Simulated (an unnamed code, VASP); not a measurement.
# W: VASP beside the unnamed code, part 2 of 2

Aim: how closely do two programs agree when they are given the same cell, functional and k mesh? The structure shown is the end of the unnamed-code relaxation below.

VASP 6.6.1 and the unnamed code.

So far. Step 3 (VASP: single point, PBEsol, pair 1): The run ends at a pressure of -6.95 GPa.

**7. VASP: single point, PBEsol, pair 2 (continued)**

Level of this step: PBEsol; plane waves and PAW (W) (VASP).

Numbers of over 12 decimals in the logs are rounded to 6 here.

From OUTCAR (step 7):

```text
  Total       -0.6314870     -0.6314870      1.1329199      0.0000000      0.0000000      0.0000000
  in kB      -32.5193667    -32.5193667     58.3414035      0.0000000      0.0000000      0.0000000
  external PRESSURE =      -2.2324433 kB  Pullay stress =       0.0000000 kB

 POSITION                                       TOTAL-FORCE (eV/Angst)
 -----------------------------------------------------------------------------------
      0.00000      0.00000      0.00000        -0.000000     -0.000000     -0.000000
      1.58642      1.58642      1.54527         0.000000      0.000000      0.000000
 -----------------------------------------------------------------------------------
    total drift:                               -0.000000      0.000000      0.000000

  FREE ENERGIE OF THE ION-ELECTRON SYSTEM (eV)
  ---------------------------------------------------
  free  energy   TOTEN  =       -27.7606282291 eV

  energy  without entropy=      -27.7518156186  energy(sigma->0) =      -27.75622192

[... 3 further parts left out ...]
[key lines of the parts left out:]
E-fermi :   7.9195
```

The run ends at a pressure of -0.22 GPa.

**8. Differences**

What differs besides the data sets and the points named for the pairs above, as far as they apply: the data sets hold 28 valence electrons in the unnamed code (on its PAW soft_1 files) and 12 in VASP. Total energies have different zeros and are not compared.

The two programs side by side:

| quantity | unnamed code | VASP | difference |
| --- | --- | --- | --- |
| pressure (GPa) | 2.99 | -0.22 | +3.21 |

**9. The unnamed code: relaxation, PBEsol**

This run makes the geometry at which the two programs are then compared. The cell compared in this pair holds 31.25 Å³, against 31.11 Å³ for the pair before.

The structure compared here is the end of the unnamed-code relaxation.

input.yaml reads:

```yaml
crystal:
  lattice:
    - [3.161494025, 0.0, 0.0]
    - [0.0, 3.161494025, 0.0]
    - [0.0, 0.0, 3.1220739]
  atoms:
    - { symbol: W, position: [0.0, 0.0, 0.0] }
    - { symbol: W, position: [0.5, 0.5, 0.5] }
kpoints:
  mp_grid: { grid: [14, 14, 14] }
scf:
  occupations: { method: fermi_dirac, width: 0.05 }
hamiltonian:
  xc: pbesol
  pseudopotentials: { kind: paw, paw: { folder: soft_1 }, xc_functional: pbe }
basis:
  ecutwfc: 600
output:
  forces: true
  stress: true
relax:
  f_tol: 0.005
  max_steps: 70
  cell: { stress_tol: 0.02, p_target: 0, fix: [c, alpha, beta, gamma] }
```

The run is started by

```console
$ dft run input.yaml --threads 4 --pin off --max-ram 10240MiB --backend cpu --events-out ev --progress --plain --runs-dir out
```

Log:

```text
[...]
Crystal: 2 atoms, lattice volume = 31.205 Å³
Basis set: ecut = 600 eV, 1021 PW (Γ), exchange–correlation on 54×54×50 points (8 copies of the dense FFT grid, shifted against one another)
Bands: 18, of which v1, the nominal top of the filled ones, is band 14 counted from 1 (13 counted from 0)
Symmetry: 32 space group operations
[...]
k-points: 288 of 2744
[...]
0.000000      -0.003614       0.000000
        0.000000       0.000000       4.301476
  P = ⅓ Tr σ = 1.4314 GPa (14.314 kbar)
--- Relaxed structure (3 steps of the walk, 2 accepted, 1 SCFs on fresh bases) ---
[...]
cell:  # Å, volume = 31.2543 Å³
    - [3.163977, 0, 0.0]
    - [0, 3.163977, 0.0]
    - [0.0, 0.0, 3.1220739]
  atoms:
    - { symbol: W, position: [0.0, 0.0, 0.0] }
    - { symbol: W, position: [0.500000, 0.500000, 0.500000] }
[key lines of the parts left out:]
SCF converged after 7 iterations
Free energy (F): -20515.164765 eV
Fermi energy:    22.677242 eV
```

Elapsed: 7.1 s, on 4 threads of AMD EPYC 9B14 (Zen 4), shared host; peak memory 0.56 GiB.

**10. VASP: single point, PBEsol, pair 3**

The same cell, functional, mesh and smearing now go to VASP, with its own data sets.

INCAR reads:

```
SYSTEM = W
PREC = Accurate
ENCUT = 600
EDIFF = 1E-06
NELM = 120
ISMEAR = -1
SIGMA = 0.05
LREAL = .FALSE.
ALGO = Normal
GGA = PS
NBANDS = 12
LASPH = .TRUE.
LORBIT = 11
LWAVE = .FALSE.
LCHARG = .FALSE.
ISIF = 2
GGA_COMPAT = .FALSE.
KPAR = 2
```

POSCAR reads:

```
W
1.0
    3.1639773783      0.0000000000      0.0000000000
    0.0000000000      3.1639773783      0.0000000000
    0.0000000000      0.0000000000      3.1220739000
W
2
Direct
    0.0000000000      0.0000000000      0.0000000000
    0.5000000000      0.5000000000      0.5000000000
```

KPOINTS reads:

```
Automatic mesh
0
Gamma
14 14 14
0 0 0
```

The projector-augmented-wave data sets are W (PBE family, release 64).

The run is started by

```console
$ mpirun -np 2 vasp_std
```

Log:

```text
[... set-up lines as in an earlier step ...]
 entering main loop
       N       E                     dE             d eps       ncg     rms          rms(c)
DAV:   1     0.388417451459E+02    0.38842E+02   -0.59858E+03  6912   0.998E+02
DAV:   2    -0.258819702226E+02   -0.64724E+02   -0.59803E+02  8164   0.245E+02
DAV:   3    -0.291591416834E+02   -0.32772E+01   -0.31473E+01  8596   0.448E+01
DAV:   4    -0.292064912357E+02   -0.47350E-01   -0.47234E-01  7576   0.538E+00
[...]
DAV:  10    -0.277709848318E+02   -0.11573E-04   -0.11036E-05  7804   0.312E-02    0.219E-02
DAV:  11    -0.277709829044E+02    0.19274E-05   -0.34940E-06  7176   0.116E-02    0.147E-03
DAV:  12    -0.277709830456E+02   -0.14120E-06   -0.19451E-08  3836   0.172E-03
   1 F= -.27770983E+02 E0= -.27766350E+02  d E =-.926646E-02
```

Parts of OUTCAR (step 10):

```text
  Total       -0.6289663     -0.6289663      0.2232917      0.0000000      0.0000000     -0.0000000
  in kB      -32.2424503    -32.2424503     11.4465164      0.0000000      0.0000000     -0.0000000
  external PRESSURE =     -17.6794614 kB  Pullay stress =       0.0000000 kB

 POSITION                                       TOTAL-FORCE (eV/Angst)
 -----------------------------------------------------------------------------------
      0.00000      0.00000      0.00000        -0.000000     -0.000000      0.000000
      1.58199      1.58199      1.56104         0.000000      0.000000     -0.000000
 -----------------------------------------------------------------------------------
    total drift:                                0.000000      0.000000      0.000000

  FREE ENERGIE OF THE ION-ELECTRON SYSTEM (eV)
  ---------------------------------------------------
  free  energy   TOTEN  =       -27.7709830456 eV

  energy  without entropy=      -27.7617165847  energy(sigma->0) =      -27.76634982

[... 1 part as in an earlier step ...]

[... 2 further parts left out ...]
[key lines of the parts left out:]
E-fermi :   7.8817
```

The run ends at a pressure of -1.77 GPa.

**11. Differences**

What differs besides the data sets and the points named for the pairs above, as far as they apply: the data sets hold 28 valence electrons in the unnamed code (on its PAW soft_1 files) and 12 in VASP. Total energies have different zeros and are not compared.

Compared:

| quantity | unnamed code | VASP | difference |
| --- | --- | --- | --- |
| pressure (GPa) | 1.43 | -1.77 | +3.20 |

**12. Results**

| Property | Result |
| --- | --- |
| difference in pressure (single point, PBEsol, pair 1) | 3.2 GPa |
| difference in pressure (single point, PBEsol, pair 2) | 3.2 GPa |
| difference in pressure (single point, PBEsol, pair 3) | 3.2 GPa |

**Reading.** The difference in pressure is 3.2 GPa (single point, PBEsol, pair 2), beyond the 1 GPa picked in this series as the mark of a large difference. The data sets hold unlike numbers of valence electrons (28 in the unnamed code and 12 in VASP), so part of the differences may come from the potentials. Single point, PBEsol, pair 1, VASP with the data sets W_sv and a cutoff of 500 eV: the difference in pressure goes from 3.2 to -0.54 GPa. What causes the difference of the single point, PBEsol, pair 2 pair stays open here. What causes the difference of the single point, PBEsol, pair 3 pair stays open here. 4 further pairs of this series are not shown here. How closely two codes agree says nothing of how well the functional describes the real material.

[Lines on the potential files, build, host, timing and source positions are cut from VASP's logs without a mark.]

[Logs are printed without paths, hosts, clocks, repeated set-up lines and the standing remarks that a program may print on its own settings, such as how far it seeks lower states.]

[Hosts, paths, dates, database ids (printed as entryN), source tags and the programs' standing remarks are cut or masked in the printed files.]

[VASP runs that did not converge can be left out without a line of their own.]
